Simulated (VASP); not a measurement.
A convergence study with VASP on MgSe (rock salt): a few settings are varied, all else stays as given below, so the limit is that of these other settings. The cell's lengths are 1 % over those of the tabulated start and one atom is moved, so it is off equilibrium.

```
MgSe
1.0
    0.00000     2.75730     2.75730
    2.75730     0.00000     2.75730
    2.75730     2.75730     0.00000
Mg Se
1 1
Cartesian
  0.00000   0.00000   0.00000
  2.81790   2.75730   2.75730
```

Computed with PBE GGA, VASP's PBE PAW potentials (set 64) (plane waves; VASP). The last row used: LREAL = Auto, 600 eV cut-off, 7×7×7 Γ-centred mesh, Gaussian smearing of 0.050 eV, potentials Mg Se.

Gaps are read on the run's mesh, which can miss a band edge.

| setting | E (eV/atom) | pressure (GPa) | largest force (eV/Å) | gap on the mesh (eV) | plane waves |
|---|---|---|---|---|---|
| ENCUT = 300, LREAL = .FALSE., PREC = Normal | -3.7424 | -0.24 | 0.123 | 1.953 | 531 |
| ENCUT = 400, LREAL = .FALSE., PREC = Normal | -3.7426 | -0.26 | 0.123 | 1.953 | 769 |
| ENCUT = 500, LREAL = .FALSE., PREC = Normal | -3.7427 | -0.24 | 0.123 | 1.953 | 1077 |
| ENCUT = 600, LREAL = .FALSE., PREC = Normal | -3.7428 | -0.24 | 0.123 | 1.952 | 1416 |
| ENCUT = 500, LREAL = .FALSE., PREC = Accurate | -3.7427 | -0.24 | 0.123 | 1.953 | 1077 |
| ENCUT = 600, LREAL = .FALSE., PREC = Accurate | -3.7427 | -0.24 | 0.123 | 1.952 | 1416 |
| ENCUT = 300, LREAL = Auto, PREC = Normal | -3.7423 | -0.24 | 0.122 | 1.953 | 531 |
| ENCUT = 400, LREAL = Auto, PREC = Normal | -3.7429 | -0.29 | 0.119 | 1.953 | 769 |
| ENCUT = 500, LREAL = Auto, PREC = Normal | -3.7429 | -0.30 | 0.117 | 1.952 | 1077 |
| ENCUT = 600, LREAL = Auto, PREC = Normal | -3.7430 | -0.31 | 0.126 | 1.952 | 1416 |
| ENCUT = 300, LREAL = Auto, PREC = Accurate | -3.7426 | -0.25 | 0.123 | 1.953 | 531 |
| ENCUT = 400, LREAL = Auto, PREC = Accurate | -3.7429 | -0.26 | 0.121 | 1.953 | 769 |
| ENCUT = 500, LREAL = Auto, PREC = Accurate | -3.7428 | -0.23 | 0.121 | 1.952 | 1077 |
| ENCUT = 600, LREAL = Auto, PREC = Accurate | -3.7431 | -0.25 | 0.124 | 1.952 | 1416 |

With LREAL = .FALSE. the largest force stays at 0.123 eV/Å in all rows. With LREAL = Auto (projection in real space) it scatters between 0.117 and 0.126 eV/Å, with no steady trend in the cut-off. The pressure then drifts from -0.24 to -0.31 GPa as the cut-off rises at PREC = Normal, but stays between -0.23 and -0.26 GPa at PREC = Accurate.

Left out are rungs that failed or repeat a setting and relaxations that didn't move; long series are thinned to 24 rows.

The compound is MgSe in the rock salt structure. The cell was not relaxed at this level, it is distorted from the ideal structure.
